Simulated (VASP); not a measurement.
Method: PBE GGA, VASP's PBE PAW potentials (set 64) (plane waves; VASP).

The input files of a VASP run:

KPOINTS:
```
K-points
0
G
7 7 7
0 0 0
```

### INCAR
```
ALGO = Normal
EDIFF = 1E-6
EDIFFG = -0.02
ENCUT = 620
GGA = PE
IBRION = 2
ISIF = 3
ISMEAR = 0
LASPH = .TRUE.
LCHARG = .FALSE.
LMAXMIX = 4
LREAL = .FALSE.
LWAVE = .FALSE.
NELM = 100
NSW = 40
PREC = Accurate
PSTRESS = 200
SIGMA = 0.05
SYSTEM = Li2Se
```

**POSCAR**
```
Li2Se
1
    0.0000000000     2.8075399757     2.8075399757
    2.8075399757     0.0000000000     2.8075399757
    2.8075399757     2.8075399757     0.0000000000
Li Se
2 1
Direct
  0.2500000000   0.2500000000   0.2500000000
  0.7500000000   0.7500000000   0.7500000000
  0.0000000000   0.0000000000   0.0000000000
```

POTCAR, in this order: Li_sv Se (PBE.64 set). Program: vasp_std.

Output of the run:

File OSZICAR:
```
       N       E                     dE             d eps       ncg     rms          rms(c)
DAV:   1     0.436239043445E+02    0.43624E+02   -0.65790E+03   400   0.138E+03
DAV:   2    -0.458849754859E+01   -0.48212E+02   -0.45998E+02   484   0.216E+02
DAV:   3    -0.108523947738E+02   -0.62639E+01   -0.62438E+01   706   0.583E+01
DAV:   4    -0.110333775548E+02   -0.18098E+00   -0.18077E+00   540   0.122E+01
DAV:   5    -0.110362310140E+02   -0.28535E-02   -0.28533E-02   590   0.141E+00    0.297E+00
DAV:   6    -0.108749092480E+02    0.16132E+00   -0.25543E-01   436   0.234E+00    0.192E+00
DAV:   7    -0.108575705945E+02    0.17339E-01   -0.15038E-01   542   0.197E+00    0.764E-01
DAV:   8    -0.108631420493E+02   -0.55715E-02   -0.17910E-02   494   0.974E-01    0.196E-01
DAV:   9    -0.108631890930E+02   -0.47044E-04   -0.86490E-04   550   0.179E-01    0.827E-02
DAV:  10    -0.108633671739E+02   -0.17808E-03   -0.33862E-04   444   0.126E-01    0.286E-02
DAV:  11    -0.108633696680E+02   -0.24941E-05   -0.14273E-05   532   0.323E-02    0.874E-03
DAV:  12    -0.108633728886E+02   -0.32207E-05   -0.33868E-06   454   0.145E-02    0.565E-03
DAV:  13    -0.108633730555E+02   -0.16692E-06   -0.25044E-07   288   0.410E-03
   1 F= -.53384370E+01 E0= -.53384370E+01  d E =-.533844E+01
       N       E                     dE             d eps       ncg     rms          rms(c)
DAV:   1    -0.108357791637E+02    0.27594E-01   -0.11834E+01   408   0.296E+01    0.527E+00
DAV:   2    -0.104440239538E+02    0.39176E+00   -0.11220E+00   456   0.101E+01    0.264E+00
DAV:   3    -0.103252906171E+02    0.11873E+00   -0.37742E-01   410   0.363E+00    0.135E+00
DAV:   4    -0.103228330297E+02    0.24576E-02   -0.22947E-02   566   0.109E+00    0.390E-01
DAV:   5    -0.103219113117E+02    0.92172E-03   -0.74652E-03   584   0.578E-01    0.192E-01
DAV:   6    -0.103216023902E+02    0.30892E-03   -0.60091E-04   574   0.233E-01    0.632E-02
DAV:   7    -0.103216025044E+02   -0.11421E-06   -0.37784E-05   486   0.557E-02    0.121E-02
DAV:   8    -0.103216027207E+02   -0.21632E-06   -0.82899E-07   308   0.117E-02
   2 F= -.54998330E+01 E0= -.54998330E+01  d E =-.161396E+00
       N       E                     dE             d eps       ncg     rms          rms(c)
DAV:   1    -0.104229943673E+02   -0.10139E+00   -0.18616E-01   418   0.355E+00    0.616E-01
DAV:   2    -0.104169534965E+02    0.60409E-02   -0.26807E-02   532   0.128E+00    0.357E-01
DAV:   3    -0.104148586402E+02    0.20949E-02   -0.58464E-03   422   0.463E-01    0.151E-01
DAV:   4    -0.104147973043E+02    0.61336E-04   -0.29431E-04   598   0.125E-01    0.657E-02
DAV:   5    -0.104147867076E+02    0.10597E-04   -0.56084E-05   692   0.574E-02    0.219E-02
DAV:   6    -0.104147842071E+02    0.25005E-05   -0.68702E-06   572   0.289E-02    0.524E-03
DAV:   7    -0.104147847317E+02   -0.52462E-06   -0.86572E-07   296   0.912E-03
   3 F= -.55042104E+01 E0= -.55042104E+01  d E =-.165773E+00
```

OUTCAR:
```
------------------------ aborting loop because EDIFF is reached ----------------------------------------
  FORCE on cell =-STRESS in cart. coord.  units (eV):
  Direction    XX          YY          ZZ          XY          YZ          ZX
  --------------------------------------------------------------------------------------
  Total        4.9181952      4.9181952      4.9181952      0.0000000      0.0000000      0.0000000
  in kB      200.3103843    200.3103843    200.3103843      0.0000000      0.0000000      0.0000000
  external PRESSURE =       0.3103843 kB  Pullay stress =     200.0000000 kB
  volume of cell :       39.34
      direct lattice vectors                 reciprocal lattice vectors
    -0.000000000  2.699360953  2.699360953    -0.185229026  0.185229026  0.185229026
     2.699360953  0.000000000  2.699360953     0.185229026 -0.185229026  0.185229026
     2.699360953  2.699360953  0.000000000     0.185229026  0.185229026 -0.185229026
 POSITION                                       TOTAL-FORCE (eV/Angst)
 -----------------------------------------------------------------------------------
      1.34968      1.34968      1.34968         0.000000     -0.000000      0.000000
      4.04904      4.04904      4.04904        -0.000000      0.000000     -0.000000
      0.00000      0.00000      0.00000         0.000000      0.000000      0.000000
 -----------------------------------------------------------------------------------
    total drift:                               -0.000000     -0.000000      0.000000
  FREE ENERGIE OF THE ION-ELECTRON SYSTEM (eV)
  ---------------------------------------------------
  free  energy   TOTEN  =       -10.4147847317 eV

  energy  without entropy=      -10.4147847317  energy(sigma->0) =      -10.41478473
  enthalpy is  TOTEN    =        -5.5042103586 eV   P V=        4.9105743731

 reached required accuracy - stopping structural energy minimisation
```
(Selected blocks of OUTCAR.)

**CONTCAR**
```
Li2Se
   1.00000000000000
    -0.0000000000000000    2.6993609527635170    2.6993609527635170
     2.6993609527635170    0.0000000000000000    2.6993609527635170
     2.6993609527635170    2.6993609527635170    0.0000000000000000
  Li              Se
     2     1
Direct
     0.2500000000000000    0.2500000000000000    0.2500000000000000
     0.7500000000000000    0.7500000000000000    0.7500000000000000
     0.0000000000000000    0.0000000000000000    0.0000000000000000
```

Energy and stress use the plane-wave basis of the starting cell.

The compound is Li2Se in the antifluorite structure. This run relaxes it under an external pressure of 20 GPa. Symmetry was kept, so distortions that lower it aren't found.
